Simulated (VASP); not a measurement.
**MnClF: single point with PBE**

Crystal: MnClF.

```
Cl F Mn
1.0
     3.91323    0.00000    0.00000
     0.00000    3.91323    0.00000
     0.00000    0.00000    6.42309
Cl F Mn
2 2 2
Direct
  0.25000 0.25000 0.64910
  0.75000 0.75000 0.35090
  0.75000 0.25000 0.00000
  0.25000 0.75000 0.00000
  0.25000 0.25000 0.20445
  0.75000 0.75000 0.79555
```

The cell was built by a generator and needn't be a form met in nature.

- Program: VASP 6.6.1
- Task: single point
- Functional: PBE
- Potentials or basis: VASP PAW PBE potentials, release 64 (Cl, F, Mn_pv)
- Cutoff: 520 eV
- k mesh: 5 × 5 × 3
- Occupations: fermi-dirac, width 0.1 eV
- Spin: no spin polarisation
- Dipole correction: no
- Further INCAR settings: ALGO = Fast; EDIFF = 1e-06; NBANDS = 36

* Pressure: -12.3 GPa
* Largest force: 0.416 eV/Å
* Band gap on the k mesh: none (metal or under the smearing width)

Forces in eV/Å, atoms in the order of the input:
```
Cl   0.000  0.000 -0.367
Cl   0.000  0.000  0.367
F    0.000  0.000  0.000
F    0.000  0.000  0.000
Mn   0.000  0.000 -0.416
Mn   0.000  0.000  0.416
```

Stress tensor (GPa, compression positive):
```
-13.68   0.00   0.00
  0.00 -13.68   0.00
  0.00   0.00  -9.57
```

Levels at points of the mesh, in eV from the Fermi level:
```
           k point  band 25  band 26  band 27  band 28  band 29  band 30
(0.00, 0.00, 0.00)    -0.34    -0.25    -0.12     0.07     0.07     0.21
```

Wall time 41 s on 1 thread of AMD EPYC 7R13 Processor (Zen 3), with other jobs on the host, peak memory 0.18 GiB.

Caveat: the run has no spin polarisation; semilocal functionals often make such compounds metallic where correlation or magnetic order opens a gap, which also shifts bond lengths. Spin polarisation is off, so any magnetic state and its effect on volume and gap are missing.
